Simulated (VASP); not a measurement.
Calculation: PBEsol GGA, VASP's PBE PAW potentials (set 64) (plane waves; VASP).

A VASP calculation is set up with these files.

POSCAR:
```
Ba(MgAs)2
1
    4.1840519171    -0.0000000000     0.0000000000
   -2.0920259585     3.6234956323     0.0000000000
   -0.0000000000     0.0000000000     7.1816282948
Ba Mg As
1 2 2
Direct
  0.0000000000   1.0000000000   0.0000000000
  0.6666670000   0.3333330000   0.3756112252
  0.3333330000   0.6666670000   0.6243887748
  0.6666670000   0.3333330000   0.7336500698
  0.3333330000   0.6666670000   0.2663499302
```

### KPOINTS
```
Automatic mesh
0
Gamma
6 6 4
0 0 0
```

INCAR:
```
SYSTEM = Ba(MgAs)2
PREC = Accurate; ENCUT = 480; LREAL = .FALSE.
LASPH = .TRUE.
EDIFF = 1E-7; NELM = 100; ALGO = Normal
LMAXMIX = 4
ISMEAR = 0; SIGMA = 0.05
GGA = PS
IBRION = 2; NSW = 40; ISIF = 3
EDIFFG = -0.01; PSTRESS = 150
LWAVE = .FALSE.; LCHARG = .FALSE.
```

POTCAR, in this order: Ba_sv Mg As (PBE.64 set). Program: vasp_std.

Unless said otherwise, spin-orbit coupling is left out, though it shifts the bands of the heavy elements here.

What does the run give for the energy per atom (σ→0) and band gap (on the k-mesh)?

The energy per atom (σ→0) comes out as -3.911 eV/atom and the band gap (on the k-mesh) is 0.72 eV. The cell stays at the 15 GPa set by PSTRESS, so F and E0 in the last line of OSZICAR are enthalpies: they include the pV term, which the energy per atom leaves out.

### OSZICAR
```
...
DAV:   8    -0.195568958246E+02    0.82979E-02   -0.61460E-02   928   0.133E+00    0.274E-01
DAV:   9    -0.195568419413E+02    0.53883E-04   -0.47188E-03   992   0.354E-01    0.796E-02
DAV:  10    -0.195568426759E+02   -0.73462E-06   -0.36931E-04  1016   0.963E-02    0.483E-02
DAV:  11    -0.195568610443E+02   -0.18368E-04   -0.45515E-05   992   0.468E-02    0.123E-02
DAV:  12    -0.195568605204E+02    0.52388E-06   -0.29667E-06  1088   0.110E-02    0.412E-03
DAV:  13    -0.195568606015E+02   -0.81151E-07   -0.16494E-06   984   0.754E-03    0.765E-04
DAV:  14    -0.195568605918E+02    0.97041E-08   -0.77466E-08   664   0.180E-03
   1 F= -.93632414E+01 E0= -.93632414E+01  d E =-.936324E+01
```

The structure comes from a computed database's BaMg2As2 entry (P-3m1); how it stands against other phases isn't given here. It was relaxed first under an external pressure of 15 GPa.
